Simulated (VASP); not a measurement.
Computed with PBE GGA, VASP's PBE PAW potentials (set 64) (plane waves; VASP).

Input for VASP

### POSCAR
```
Li
1
   -1.7679630000     1.7679630000     1.7679630000
    1.7679630000    -1.7679630000     1.7679630000
    1.7679630000     1.7679630000    -1.7679630000
Li
1
Direct
  0.0000000000   0.0000000000   0.0000000000
```

### INCAR
```
LWAVE=.True.
SIGMA=0.1   ! width (eV)
LOPTICS=.False.
ALGO=Exact
NBANDS=586
LASPH=.True.
LCHARG=.False.
GGA=PE   ! PBE
ENCUT=500
SYSTEM=Li
LREAL=.False.
PREC=Normal
ISMEAR=-1
NELM=1
EDIFF=1E-8
```

**KPOINTS**
```
Automatic mesh
0
gamma
  8 8 8
```

POTCAR, in this order: Li_sv_GW (PBE.64 set). Program: vasp_std. Read from the step before: WAVECAR.

What VASP printed:

File OSZICAR:
```
       N       E                     dE             d eps       ncg     rms          rms(c)
DIA:   1    -0.368136058002E+01   -0.36814E+01    0.00000E+00     0   0.000E+00
   1 F= -.36813606E+01 E0= -.36704898E+01  d E =-.217416E-01
```

**OUTCAR**
```
 val. band max:       -0.0521714163   @ k =   0.2500   0.2500   0.0000

 cond. band min:       0.0831457812   @ k =   0.3750   0.1250   0.0000



 k-point     1 :       0.0000    0.0000    0.0000
  band No.  band energies     occupation
      1     -46.6788      2.00000
      2      -3.4682      2.00000
      3      13.7049      0.00000
      4      13.7050      0.00000
      5      13.7052      0.00000
      6      18.3141      0.00000
      7      18.3141      0.00000
      8      18.3142      0.00000
      9      19.2469      0.00000
     10      19.2469      0.00000
     11      19.5695      0.00000
     12      19.5695      0.00000
     13      19.5695      0.00000
     14      28.9684      0.00000
     15      40.1169      0.00000
     16      40.1169      0.00000
     17      40.1170      0.00000
     18      41.6033      0.00000
     19      41.6033      0.00000
     20      47.7213      0.00000
     21      58.0315      0.00000
     22      58.0317      0.00000
     23      58.0317      0.00000
     24      62.9569      0.00000
     25      62.9571      0.00000
     26      62.9574      0.00000
     27      64.9237      0.00000
     28      65.7923      0.00000
     29      65.7923      0.00000
     30      66.6873      0.00000
     31      66.6873      0.00000
     32      66.6873      0.00000
     33      66.8222      0.00000
     34      66.8222      0.00000
     35      66.8223      0.00000
     36      67.0980      0.00000
     37      67.0980      0.00000
     38      67.0981      0.00000
     39      67.1683      0.00000
     40      67.1684      0.00000
     41      67.1685      0.00000
     42      67.3582      0.00000
     43      67.3582      0.00000
     44      81.0804      0.00000
     45      87.6713      0.00000
     46      87.6714      0.00000
     47      87.6715      0.00000
     48      89.3323      0.00000
     49      89.3324      0.00000
     50      89.3325      0.00000
     51      89.7055      0.00000
     52      89.7055      0.00000
...
```

This step starts from the orbitals of the step before and diagonalizes the Hamiltonian once, to get the many empty bands. It doesn't iterate the density further, so its total energy is only as good as the orbitals it read. Li is a metal: the space between the printed valence and conduction band edges comes from the finite k-mesh and is no band gap.

The compound is Li in the bcc structure. This cell is one point of a volume scan, at 1.04 of the reference volume.
